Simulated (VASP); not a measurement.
A convergence study with VASP on BP (space group no. 216 when undisturbed): a few settings are varied, all else stays as given below, so the limit is that of these other settings. One atom is moved off its site, so that forces are finite.

```xyz
2
Lattice="0.0000 2.2814 2.2814 2.2814 0.0000 2.2814 2.2814 2.2814 0.0000" Properties=species:S:1:pos:R:3 pbc="T T T"
B      0.0289     0.0289     0.0289
P      1.1407     1.1407     1.1407
```

Calculation: PBE GGA, VASP's PBE PAW potentials (set 64) (plane waves; VASP 6.6.1). The last row used: 400 eV cut-off, 18×18×18 Γ-centred mesh shifted by (0.5, 0.5, 0.5), Fermi-Dirac smearing of 0.050 eV, potentials B P.

Gaps are read on the run's mesh, which can miss a band edge.

```tsv
setting	E (eV/atom)	pressure (GPa)	gap on the mesh (eV)	irreducible k-points
2×2×2 mesh	-6.3870	-1.01	3.321	5
3×3×3 mesh	-6.4475	-1.43	2.290	16
4×4×4 mesh	-6.4522	-1.47	1.837	30
5×5×5 mesh	-6.4526	-1.47	1.600	58
6×6×6 mesh	-6.4526	-1.47	1.462	91
7×7×7 mesh	-6.4526	-1.47	1.374	144
8×8×8 mesh	-6.4526	-1.47	1.315	204
9×9×9 mesh	-6.4526	-1.47	1.260	290
10×10×10 mesh	-6.4526	-1.47	1.217	385
11×11×11 mesh	-6.4526	-1.47	1.187	512
12×12×12 mesh	-6.4526	-1.47	1.165	650
13×13×13 mesh	-6.4526	-1.47	1.147	826
15×15×15 mesh	-6.4526	-1.47	1.112	1248
16×16×16 mesh	-6.4526	-1.47	1.101	1496
18×18×18 mesh	-6.4526	-1.47	1.088	2109
```

Left out are rungs that failed or repeat a setting and relaxations that didn't move; long series are thinned to 24 rows.

The structure is a typed BP crystal (space group no. 216). The cell was not relaxed at this level, it is distorted from the ideal structure.
